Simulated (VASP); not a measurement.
Computed with PBE GGA, VASP's PBE PAW potentials (set 64) (plane waves; VASP).

A VASP calculation is set up with these files.

### INCAR
```
ALGO=Exact
EDIFF=1E-8
ENCUT=500
GGA=PE
ISMEAR=0
LASPH=.TRUE.
LCHARG=.FALSE.
LOPTICS=.TRUE.
LREAL=.FALSE.
LWAVE=.TRUE.
NBANDS=568
NELM=1
PREC=Normal
SIGMA=0.01
SYSTEM=SiC
```

**POSCAR**
```
SiC
3.1235570
  0.0000000000   0.7071066736   0.7071066736
  0.7071066736   0.0000000000   0.7071066736
  0.7071066736   0.7071066736   0.0000000000
Si C
1 1
Direct
  0.0000000000   0.0000000000   0.0000000000
  0.2500000000   0.2500000000   0.2500000000
```

KPOINTS:
```
Regular mesh
0
G
  4 4 4
```

POTCAR, in this order: Si_GW C_GW_new (PBE.64 set). Program: vasp_std. Read from the step before: WAVECAR.

### Question
What will the output report for the number of irreducible k-points (NKPTS), number of space-group operations, FFT grid (NGX, NGY, NGZ)?

### Answer

- number of irreducible k-points (NKPTS) = 8
- number of space-group operations = 24
- FFT grid (NGX, NGY, NGZ) = 18 × 18 × 18

The compound is SiC in the zinc blende structure. This cell is one point of a volume scan, at 1.04 of the reference volume.
